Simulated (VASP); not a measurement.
# SrBi2O6 (P1) in VASP: further runs

Runs on SrBi2O6. Level: PBE. Tasks: single point.

Program: VASP 6.6.1. These are calculated values, not measurements. Logs are shortened: lines on timing, memory, paths and dates and some standing lists are left out, and cuts for length are marked.

## 1. The structure

The typed cell holds 9 atoms: a = 5.521 Å, b = 5.492 Å, c = 5.313 Å, α = 89.52°, β = 89.73°, γ = 59.49°.

The cell was built by a generator and needn't be a form met in nature.

## 2. Single point, PBE

INCAR reads:

```
PREC = Accurate
ENCUT = 520
EDIFF = 1E-6
ISMEAR = -1
SIGMA = 0.1
LREAL = F
LASPH = T
NELM = 100
ALGO = Fast
ISIF = 2
LWAVE = F
LCHARG = F
GGA = PE
NBANDS = 48
NELECT = 77.0
```

KPOINTS reads:

```
regular mesh
0
Gamma
  3 3 3
```

POSCAR reads:

```
SrBi2O6
1.0
    2.7470320000      4.7894400000      0.0127360000
   -2.7175460000      4.7724160000      0.0230580000
   -0.0099490000      0.0199170000      5.3133420000
Sr Bi O
1 2 6
Direct
    1.0079050813      0.0015358754      0.9922302962
    0.3723290071      0.3215677159      0.4933799310
    0.6636979010      0.6470411530      0.5065107175
    0.6842180095      0.3332749292      0.2452323126
    0.0099274408      0.6357774599      0.2940501115
    0.3792640863      1.0015602877      0.2745429742
    0.0075028582      0.3243744617      0.7104302748
    0.3526161507      0.6372527548      0.7637124256
    0.6348552343      0.0000582859      0.7517589005
```

Potentials or basis: VASP PAW PBE potentials, release 64 (Sr_sv, Bi_d, O).

Launch:

```bash
cat potpaw_PBE.64/Sr_sv/POTCAR potpaw_PBE.64/Bi_d/POTCAR potpaw_PBE.64/O/POTCAR > POTCAR
mpirun -np 1 vasp_std > vasp.out
```

OUTCAR:

```text
PREC = Accurate
   ENCUT = 520
   EDIFF = 1E-6
   ISMEAR = -1
   LREAL = F
   LASPH = T
   NELM = 100
   ISIF = 2
   GGA = PE
   NELECT = 77.0

 ion  position               nearest neighbor table
   1  0.008  0.002  0.992-   4 2.24   8 2.29   7 2.31   9 2.43   6 2.55   5 2.56   3 3.99   2 4.02
                             2 4.03   3 4.05   3 4.11   3 4.15   2 4.16   2 4.18   2 4.20   2 4.24
   2  0.372  0.322  0.493-   6 2.10   9 2.12   5 2.14   4 2.19   8 2.22   7 2.31   3 2.95   3 3.20
                             3 3.38   1 4.02   1 4.03   1 4.16   1 4.18   1 4.20   1 4.24
   3  0.664  0.647  0.507-   7 2.12   6 2.16   4 2.18   5 2.19   8 2.21   9 2.28   2 2.95   2 3.20
                             2 3.38   1 3.99   1 4.05   1 4.11   1 4.15   1 4.24   1 4.30
   4  0.684  0.333  0.245-   3 2.18   2 2.19   1 2.24
   5  0.010  0.636  0.294-   2 2.14   3 2.19   1 2.56
   6  0.379  0.002  0.275-   2 2.10   3 2.16   1 2.55
   7  0.008  0.324  0.710-   3 2.12   2 2.31   1 2.31
   8  0.353  0.637  0.764-   3 2.21   2 2.22   1 2.29
   9  0.635  0.000  0.752-   2 2.12   3 2.28   1 2.43

  LATTYP: Found a triclinic cell.
 ALAT       =     5.4646142662
 B/A-ratio  =     1.7318187192
 C/A-ratio  =     1.3989971733
 COS(alpha) =     0.0007455860
 COS(beta)  =     0.3638771474
 COS(gamma) =     0.8630133919

  Lattice vectors:

 A1 = (   5.4645780000,   0.0170240000,  -0.0103220000)
 A2 = (   8.1821240000,  -4.7553920000,  -0.0333800000)
 A3 = (   2.7569810000,   4.7695230000,  -5.3006060000)

Analysis of symmetry for initial positions (statically):
=====================================================================
 Subroutine PRICEL returns:
 Original cell was already a primitive cell.

 Routine SETGRP: Setting up the symmetry group for a
 triclinic supercell.

 Subroutine GETGRP returns: Found  1 space group operations
 (whereof  1 operations were pure point group operations)
 out of a pool of  2 trial point group operations.

The static configuration has the point symmetry C_1 .

Analysis of symmetry for dynamics (positions and initial velocities):
=====================================================================
 Subroutine PRICEL returns:
 Original cell was already a primitive cell.

 Routine SETGRP: Setting up the symmetry group for a
 triclinic supercell.

 Subroutine GETGRP returns: Found  1 space group operations
 (whereof  1 operations were pure point group operations)
 out of a pool of  2 trial point group operations.

The dynamic configuration has the point symmetry C_1 .

 Subroutine INISYM returns: Found  1 space group operations
 (whereof  1 operations are pure point group operations),
 and found     1 'primitive' translations

----------------------------------------------------------------------------------------

                                     Primitive cell

  volume of cell :     138.8113

  direct lattice vectors                    reciprocal lattice vectors
     2.747032000  4.789440000  0.012736000     0.182672603  0.104019076 -0.000047868
    -2.717546000  4.772416000  0.023058000    -0.183325719  0.105150291 -0.000737424
    -0.009949000  0.019917000  5.313342000     0.000357704 -0.000705647  0.188208780

  length of vectors
     5.521329779  5.491952513  5.313388644     0.210212393  0.211342013  0.188210442

  position of ions in fractional coordinates (direct lattice)
     0.007905081  0.001535875  0.992230296
     0.372329007  0.321567716  0.493379931
     0.663697901  0.647041153  0.506510717
     0.684218010  0.333274929  0.245232313
     0.009927441  0.635777460  0.294050111
     0.379264086  0.001560288  0.274542974
     0.007502858  0.324374462  0.710430275
     0.352616151  0.637252755  0.763712426
     0.634855234  0.000058286  0.751758901

  ion indices of the primitive-cell ions
   primitive index   ion index
                 1           1
                 2           2
                 3           3
                 4           4
                 5           5
                 6           6
                 7           7
                 8           8
                 9           9

----------------------------------------------------------------------------------------

 KPOINTS: regular mesh

Automatic generation of k-mesh.
 Grid dimensions read from file:
 generate k-points for:    3    3    3

 Generating k-lattice:

  Cartesian coordinates                     Fractional coordinates (reciprocal lattice)
     0.060890868  0.034673025 -0.000015956     0.333333333  0.000000000  0.000000000
    -0.061108573  0.035050097 -0.000245808     0.000000000  0.333333333  0.000000000
     0.000119235 -0.000235216  0.062736260    -0.000000000 -0.000000000  0.333333333

  Length of vectors
     0.070070798  0.070447338  0.062736814

  Shift w.r.t. Gamma in fractional coordinates (k-lattice)
     0.000000000  0.000000000  0.000000000

 Subroutine IBZKPT returns following result:
 ===========================================

 Found     14 irreducible k-points:

 Following reciprocal coordinates:
            Coordinates               Weight
  0.000000  0.000000  0.000000      1.000000
  0.333333  0.000000 -0.000000      2.000000
 -0.000000  0.333333  0.000000      2.000000
  0.333333  0.333333 -0.000000      2.000000
 -0.333333  0.333333  0.000000      2.000000
 -0.000000 -0.000000  0.333333      2.000000
  0.333333  0.000000  0.333333      2.000000
 -0.333333 -0.000000  0.333333      2.000000
 -0.000000  0.333333  0.333333      2.000000
  0.333333  0.333333  0.333333      2.000000
 -0.333333  0.333333  0.333333      2.000000
  0.000000 -0.333333  0.333333      2.000000
  0.333333 -0.333333  0.333333      2.000000
 -0.333333 -0.333333  0.333333      2.000000
   k-points           NKPTS =     14   k-points in BZ     NKDIM =     14   number of bands    NBANDS=     48
   number of dos      NEDOS =    301   number of ions     NIONS =      9
   total plane-waves  NPLWV =  70560
   dimension x,y,z NGX =    42 NGY =   42 NGZ =   40
   dimension x,y,z NGXF=    84 NGYF=   84 NGZF=   80
   ions per type =               1   2   6
   NGX,Y,Z   is equivalent  to a cutoff of  12.65, 12.71, 12.52 a.u.
   NGXF,Y,Z  is equivalent  to a cutoff of  25.29, 25.43, 25.03 a.u.
 SYSTEM =  unknown system
   PREC   = accura    normal or accurate (medium, high low for compatibility)
   ISTART =      0    job   : 0-new  1-cont  2-samecut
   ICHARG =      2    charge: 1-file 2-atom 10-const
   ISPIN  =      1    spin polarized calculation?
   LNONCOLLINEAR =      F non collinear calculations
   LSORBIT =      F    spin-orbit coupling
   LASPH  =      T    aspherical Exc in radial PAW
   ENCUT  =  520.0 eV  38.22 Ry    6.18 a.u.  10.27 10.21  9.88*2*pi/ulx,y,z
   NELM   =    100;   NELMIN=  2; NELMDL= -5     # of ELM steps
   EDIFF  = 0.1E-05   stopping-criterion for ELM
[... 8 lines left out ...]
   TEBEG  =    0.0;   TEEND  =   0.0 temperature during run
   PSTRESS=    0.0 pullay stress
   NELECT =      77.0000    total number of electrons
   NUPDOWN=      -1.0000    fix difference up-down
   EMIN   =  10.00;   EMAX   =-10.00  energy-range for DOS
   EFERMI =   0.00;   METHOD = LEGACY
   ISMEAR =    -1;   SIGMA  =   0.10  broadening in eV -4-tet -1-fermi 0-gaus
   EFERMI_NEDOS =   21; number of points for ismear=-14 and -15
   IALGO  =     68    algorithm
   IMIX   =      4    mixing-type and parameters
     AMIX     =   0.40;   BMIX     =  1.00
     AMIX_MAG =   1.60;   BMIX_MAG =  1.00
  volume/ion in A,a.u.               =      15.42       104.08
  Fermi-wavevector in a.u.,A,eV,Ry     =   1.345128  2.541923 24.617949  1.809368
  Thomas-Fermi vector in A             =   2.473066
   LORBIT       =      0    0 simple, 1 ext, 2 COOP (PROOUT), +10 PAW based schemes
   GGA     = PE    functional components
   LHFCALC =     F    Hartree Fock is set to
   AEXX    =    0.0000 exact exchange contribution
   IVDW    =     0    specifies the selected vdW correction
   LEPSILON=     F    determine dielectric tensor
   LRPA    =     F    only Hartree local field effects (RPA)
 non-spin polarized calculation
 RMM-DIIS sequential band-by-band and
  energy-cutoff  :      520.00
  volume of cell :      138.81
 maximum number of plane-waves:      3750
 NGX is ok and might be reduce to    42
   NGX = 21   NGY = 21   NGZ = 19

 number of electron      76.9999990 magnetization

 Free energy of the ion-electron system (eV)
  ---------------------------------------------------
  ext. energy  EPLUGINS =         0.00000000
  ---------------------------------------------------
  free energy    TOTEN  =       -45.53570726 eV

  energy without entropy =      -45.40846172  energy(sigma->0) =      -45.47208449

 E-fermi :   4.6491     XC(G=0): -10.1107

 val. band max:        4.6346744580   @ k =  -0.3333  -0.3333   0.3333
 cond. band min:       4.6519362388   @ k =   0.3333   0.3333   0.3333
 fundamental gap:      0.0172617808
 Fermi energy:         4.6491191502

 k-point     1 :       0.0000    0.0000    0.0000
  band No.  band energies     occupation
      1     -28.5505      2.00000
      2     -19.2727      2.00000
      3     -19.1697      2.00000
      4     -19.0975      2.00000
      5     -18.9963      2.00000
      6     -18.8896      2.00000
[... 40 lines left out ...]
     47      11.7401      0.00000
     48      11.9670      0.00000

 k-point     2 :       0.3333    0.0000   -0.0000
  band No.  band energies     occupation
      1     -28.5499      2.00000
      2     -19.3251      2.00000
      3     -19.2373      2.00000
      4     -19.0136      2.00000
      5     -18.9615      2.00000
      6     -18.8947      2.00000
[... 604 lines left out ...]
 k-point    14 :      -0.3333   -0.3333    0.3333
  band No.  band energies     occupation
      1     -28.5497      2.00000
      2     -19.3653      2.00000
      3     -19.2693      2.00000
      4     -18.9879      2.00000
      5     -18.9522      2.00000
      6     -18.8926      2.00000
[... 40 lines left out ...]
     47      11.7838      0.00000
     48      11.9486      0.00000

------------------------ aborting loop because EDIFF is reached ----------------------------------------

  FORCE on cell =-STRESS in cart. coord.  units (eV):
  Direction    XX          YY          ZZ          XY          YZ          ZX
  --------------------------------------------------------------------------------------
  -------------------------------------------------------------------------------------
  Total       20.1136006     20.3903177     14.2195175     -2.3169511      0.5649865     -0.2804906
  in kB      232.1537065    235.3476101    164.1234586    -26.7425409      6.5211452     -3.2374573
  external PRESSURE =     210.5415917 kB  Pullay stress =       0.0000000 kB

 VOLUME and BASIS-vectors are now :
 -----------------------------------------------------------------------------
  energy-cutoff  :      520.00
  volume of cell :      138.81
      direct lattice vectors                 reciprocal lattice vectors
     2.747032000  4.789440000  0.012736000     0.182672603  0.104019076 -0.000047868
    -2.717546000  4.772416000  0.023058000    -0.183325719  0.105150291 -0.000737424
    -0.009949000  0.019917000  5.313342000     0.000357704 -0.000705647  0.188208780

 POSITION                                       TOTAL-FORCE (eV/Angst)
 -----------------------------------------------------------------------------------
      0.00767      0.06495      5.27219         0.706457     -0.303516      0.371289
      0.14402      3.32773      2.63365        -1.204813     -1.788276      0.598455
      0.05980      6.27678      2.71464         0.441478      2.118520      0.507966
      0.97144      4.87243      1.31940        -1.615230     -0.320511      1.425301
     -1.70341      3.08760      1.57718        -0.013888      0.151984     -0.014128
      1.03488      1.82938      1.46361         0.261648     -0.402203     -0.252469
     -0.86796      1.59813      3.78233        -0.118415      1.091017     -0.551692
     -0.77071      4.74528      4.07705         1.238414     -0.039189     -1.346717
      1.73633      3.05585      4.00244         0.304348     -0.507826     -0.738004
 -----------------------------------------------------------------------------------
    total drift:                               -0.000051     -0.000071     -0.000726

  FREE ENERGIE OF THE ION-ELECTRON SYSTEM (eV)
  ---------------------------------------------------
  free  energy   TOTEN  =       -45.5357072573 eV

  energy  without entropy=      -45.4084617200  energy(sigma->0) =      -45.47208449
```

Run time: 3.3 min. Hardware: 1 thread of Intel Xeon 6975P-C (Granite Rapids), shared host; peak memory 0.3 GiB.

Results:

```yaml
Free_energy: -45.5357 eV
Largest_force: 2.238 eV/Å
Band_gap_on_the_k_mesh: none (metal or under the smearing width)
```

Forces in eV/Å, atoms in the order of the input:
```
Sr   0.706 -0.304  0.371
Bi  -1.205 -1.788  0.598
Bi   0.441  2.119  0.508
O   -1.615 -0.321  1.425
O   -0.014  0.152 -0.014
O    0.262 -0.402 -0.252
O   -0.118  1.091 -0.552
O    1.238 -0.039 -1.347
O    0.304 -0.508 -0.738
```

Caveat: the k mesh is coarse (spacing up to 0.44 Å⁻¹), so the values aren't converged; the cell carries a net charge on a neutralising background, which shifts energy and pressure; the cell is charged against a uniform background, so pressure and absolute levels hang on convention; spin-orbit coupling is left out, which moves the levels of the heavy elements; an odd number of electrons without spin polarisation forces a metal; a magnetic or distorted state may lie lower.

(Part 1 of 2 ends here.)
